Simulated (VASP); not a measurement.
```
CdS
1.0
    0.00000     2.93675     2.93675
    2.93675     0.00000     2.93675
    2.93675     2.93675     0.00000
Cd S
1 1
Direct
  0.00000   0.00000   0.00000
  0.25000   0.25000   0.25000
```

Method: r2SCAN meta-GGA, VASP's PBE PAW potentials (set 64) (plane waves; VASP). Settings: 480 eV cut-off, 10×10×10 Γ-centred mesh, Gaussian smearing of 0.050 eV, potentials Cd S.

Each row applies one change to this cell, which was relaxed at other settings and keeps the small stress of the first row; at a fixed cut-off the stress holds a Pulay part, so it need not integrate to ΔE exactly. Stress is in GPa, positive when the cell is compressed; gaps are those on the k-mesh, and 0.00 means metallic.

```csv
change,ΔE (meV/atom),σxx,σyy,σzz,"largest shear component, with its sign (GPa)",gap (eV)
none,0.0,0.41,0.41,0.41,0.00,1.54
uniaxial strain of +0.5 % along z,-0.2,0.13,0.13,0.04,0.00,1.53
uniaxial strain of -0.5 % along z,0.5,0.70,0.70,0.78,0.00,1.55
uniaxial strain of +1.0 % along z,-0.1,-0.14,-0.14,-0.33,0.00,1.51
uniaxial strain of -1.0 % along z,1.3,0.99,0.99,1.16,0.00,1.55
uniaxial strain of +1.5 % along z,0.2,-0.40,-0.40,-0.69,0.00,1.49
uniaxial strain of -1.5 % along z,___,___,___,___,___,___
uniaxial strain of +2.0 % along z,0.9,-0.65,-0.65,-1.05,0.00,1.48
uniaxial strain of -2.0 % along z,3.8,1.61,1.61,1.93,0.00,1.55
uniaxial strain of +2.5 % along z,1.8,-0.89,-0.89,-1.40,0.00,1.46
uniaxial strain of -2.5 % along z,5.6,1.94,1.94,2.31,0.00,1.55
uniaxial strain of +3.0 % along z,3.0,-1.13,-1.13,-1.76,0.00,1.44
uniaxial strain of -3.0 % along z,___,___,___,___,___,___
```

Q: Fill in the missing entries.

A: 
- uniaxial strain of -3.0 % along z, ΔE (meV/atom): 7.6
- uniaxial strain of -3.0 % along z, σxx: 2.27
- uniaxial strain of -3.0 % along z, σyy: 2.27
- uniaxial strain of -3.0 % along z, σzz: 2.71
- uniaxial strain of -3.0 % along z, largest shear component, with its sign (GPa): 0.00
- uniaxial strain of -3.0 % along z, gap (eV): 1.56
- uniaxial strain of -1.5 % along z, ΔE (meV/atom): 2.4
- uniaxial strain of -1.5 % along z, σxx: 1.30
- uniaxial strain of -1.5 % along z, σyy: 1.30
- uniaxial strain of -1.5 % along z, σzz: 1.54
- uniaxial strain of -1.5 % along z, largest shear component, with its sign (GPa): 0.00
- uniaxial strain of -1.5 % along z, gap (eV): 1.55

Failed runs are left out, and for metals the shear rows, which the mesh's noise covers.

The compound is CdS in the zinc blende structure, a metastable form; wurtzite is the usual one.
